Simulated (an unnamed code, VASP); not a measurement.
**Two plane-wave programs on SnTeS**

```
Sn S Te
1.0
     3.58989    0.00000    0.00000
    -1.79495    3.10894    0.00000
     0.00000    0.00000   32.00000
Sn S Te
1 1 1
Direct
  0.00000 0.00000 0.50988
  0.33333 0.66667 0.55828
  0.33333 0.66667 0.43184
```

The cell was built by a generator and needn't be a form met in nature.

Alike in both runs: functional PBE; dispersion D3(BJ); k mesh 15 × 15 × 1; occupations gaussian, width 0.1 eV; no spin polarisation.

The unnamed code relaxed the structure, and its values are those at the end. VASP's run is a single point on that final structure, the one shown.

```csv
,VASP,unnamed code
version,VASP 6.6.1,unnamed code
potentials or method,"VASP PAW PBE potentials, release 64 (Sn_d, S, Te)","scalar-relativistic, plane waves, PAW"
plane-wave cutoff (eV),520,420
valence electrons in the cell,26,36
```

|  | VASP | unnamed code | unnamed code less VASP |
| --- | --- | --- | --- |
| gap on the k mesh at the Fermi level (eV) | none | none | - |
| work function, face that differs most (eV) | 5.45 | 5.47 | +0.023 |

A gap of «none» marks a metal or a gap that the smearing closes. With one functional, cell and mesh, what is left measures potentials, basis and numerics. The two sets of potentials don't hold the same shells in valence.

Spin-orbit coupling is left out, which matters for the levels of Te.
